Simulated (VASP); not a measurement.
```
KLaS2
1.0
    2.14551     1.23871     7.30259
   -2.14551     1.23871     7.30259
    0.00000    -2.47742     7.30259
K La S
1 1 2
Direct
  0.50000   0.50000   0.50000
  0.00000   0.00000   0.00000
  0.73675   0.73675   0.73675
  0.26325   0.26325   0.26325
```

Method: r2SCAN meta-GGA, VASP's PBE PAW potentials (set 64) (plane waves; VASP). Settings: 400 eV cut-off, 7×7×7 Γ-centred mesh, tetrahedra with Blöchl corrections, potentials K_sv La S.

### Question
Estimate the energy per atom (σ→0), band gap (over mesh and band path) with the smallest direct gap where there is one.

### Answer

The band gap (over mesh and band path) comes out as 3.02 eV and the smallest direct gap (over mesh and band path) is 3.27 eV. The energy per atom (σ→0) is -15.148 eV/atom.

The structure comes from a computed database's KLaS2 entry (R-3m); how it stands against other phases isn't given here. It was relaxed first.
